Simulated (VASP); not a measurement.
These are PBE0 hybrid, VASP's PBE PAW potentials (set 64) (plane waves; VASP 6.6.1) values and carry that method's errors.

VASP ran on this input.

**KPOINTS**
```
K-points
0
gamma
  4 4 1
```

### INCAR
```
SYSTEM = CdI2
PREC = Accurate
ENCUT = 300
EDIFF = 1E-6
NELM = 100
ALGO = Normal
LREAL = .FALSE.
LASPH = .TRUE.
ISMEAR = 0
SIGMA = 0.01
GGA = PE
AEXX = 0.25
HFRCUT = -1
LHFCALC = .TRUE.
PRECFOCK = Fast
ISYM = 3
LMAXMIX = 4
LWAVE = .FALSE.
LCHARG = .FALSE.
ISIF = 2
```

### POSCAR
```
CdI2
1
    4.3174340000     0.0000000000     0.0000000000
   -2.1587170000     3.7390080000     0.0000000000
    0.0000000000     0.0000000000    21.9932240000
Cd I
3 6
Direct
  0.6666670000   0.3333330000   0.3331200000
  0.3333330000   0.6666670000   0.6668800000
  0.0000000000   0.0000000000   0.0000000000
  0.3333330000   0.6666670000   0.0788700000
  0.6666670000   0.3333330000   0.9211300000
  0.3333330000   0.6666670000   0.4117000000
  0.6666670000   0.3333330000   0.5883000000
  0.0000000000   0.0000000000   0.2544000000
  0.0000000000   0.0000000000   0.7456000000
```

POTCAR, in this order: Cd I (PBE.64 set). Program: vasp_std.

Output

**OUTCAR**
```
 ion  position               nearest neighbor table
   1  0.667  0.333  0.333-   6 3.03   6 3.03   6 3.03   8 3.03   8 3.03   8 3.03
   2  0.333  0.667  0.667-   7 3.03   7 3.03   7 3.03   9 3.03   9 3.03   9 3.03
   3  0.000  0.000  0.000-   4 3.04   5 3.04   5 3.04   4 3.04   5 3.04   4 3.04
   4  0.333  0.667  0.079-   3 3.04   3 3.04   3 3.04
   5  0.667  0.333  0.921-   3 3.04   3 3.04   3 3.04
   6  0.333  0.667  0.412-   1 3.03   1 3.03   1 3.03
   7  0.667  0.333  0.588-   2 3.03   2 3.03   2 3.03
   8  0.000  0.000  0.254-   1 3.03   1 3.03   1 3.03
   9  0.000  0.000  0.746-   2 3.03   2 3.03   2 3.03
  LATTYP: Found a hexagonal cell.
 ALAT       =     4.3174340000
 C/A-ratio  =     5.0940498453
 Subroutine PRICEL returns:
 Original cell was already a primitive cell.
 Subroutine GETGRP returns: Found 12 space group operations
The static configuration has the point symmetry D_3d.
The dynamic configuration has the point symmetry D_3d.
 Subroutine INISYM returns: Found 12 space group operations
 Subroutine IBZKPT returns following result:
 Found      4 irreducible k-points:

 Following reciprocal coordinates:
            Coordinates               Weight
  0.000000  0.000000  0.000000      1.000000
...
```

OSZICAR:
```
       N       E                     dE             d eps       ncg     rms          rms(c)
DAV:   1    -0.979021785685E+04   -0.97902E+04   -0.26043E+04   384   0.927E+02
DAV:   2    -0.102041407742E+05   -0.41392E+03   -0.40546E+03   438   0.251E+02
DAV:   3    -0.102347004836E+05   -0.30560E+02   -0.30367E+02   416   0.656E+01
DAV:   4    -0.102355133809E+05   -0.81290E+00   -0.81222E+00   422   0.118E+01
DAV:   5    -0.239151534886E+02    0.10212E+05   -0.42952E+01   368   0.390E+01    0.162E+01
DAV:   6    -0.233149255219E+02    0.60023E+00   -0.34354E+00   392   0.853E+00    0.118E+01
DAV:   7    -0.232389796000E+02    0.75946E-01   -0.89928E-01   430   0.351E+00    0.828E+00
DAV:   8    -0.232462632371E+02   -0.72836E-02   -0.11885E-01   412   0.130E+00    0.530E+00
DAV:   9    -0.232350503689E+02    0.11213E-01   -0.10412E-02   398   0.514E-01    0.304E+00
DAV:  10    -0.232294759228E+02    0.55744E-02   -0.59878E-03   398   0.324E-01    0.165E+00
DAV:  11    -0.232280926147E+02    0.13833E-02   -0.25701E-03   400   0.184E-01    0.883E-01
DAV:  12    -0.232277497487E+02    0.34287E-03   -0.56239E-04   408   0.932E-02    0.489E-01
DAV:  13    -0.232276382275E+02    0.11152E-03   -0.11542E-04   408   0.529E-02    0.283E-01
DAV:  14    -0.232276061317E+02    0.32096E-04   -0.36188E-05   406   0.333E-02    0.166E-01
DAV:  15    -0.232275995390E+02    0.65927E-05   -0.12827E-05   406   0.204E-02    0.970E-02
DAV:  16    -0.232275992121E+02    0.32685E-06   -0.43150E-06   376   0.121E-02
   1 F= -.23227599E+02 E0= -.23227599E+02  d E =-.118963E-15
```

File OUTCAR:
```
------------------------ aborting loop because EDIFF is reached ----------------------------------------
  FORCE on cell =-STRESS in cart. coord.  units (eV):
  Direction    XX          YY          ZZ          XY          YZ          ZX
  --------------------------------------------------------------------------------------
  Total       -1.4127071     -1.4127075     -1.7005896      0.0000000      0.0000000      0.0000000
  in kB       -6.3751692     -6.3751708     -7.6743060      0.0000000      0.0000000      0.0000000
  external PRESSURE =      -6.8082154 kB  Pullay stress =       0.0000000 kB
  volume of cell :      355.03
      direct lattice vectors                 reciprocal lattice vectors
     4.317434000  0.000000000  0.000000000     0.231619059  0.133725309  0.000000000
    -2.158717000  3.739008000  0.000000000     0.000000000  0.267450618  0.000000000
     0.000000000  0.000000000 21.993224000     0.000000000  0.000000000  0.045468550
  FREE ENERGIE OF THE ION-ELECTRON SYSTEM (eV)
  ---------------------------------------------------
  free  energy   TOTEN  =       -23.2275992121 eV

  energy  without entropy=      -23.2275992121  energy(sigma->0) =      -23.22759921

  exchange ACFDT corr.  =         0.00000000  see jH, gK, PRB 81, 115126
```
(Selected blocks of OUTCAR.)

At this cut-off the stress carries a Pulay error, which pulls relaxed volumes low.

The structure comes from a computed database's CdI2 entry; how it stands against other phases isn't given here. The cell was not relaxed at this level. The k-mesh is coarse (spacing up to 0.42 per Å, 2π included), so the numbers may not be converged in it.
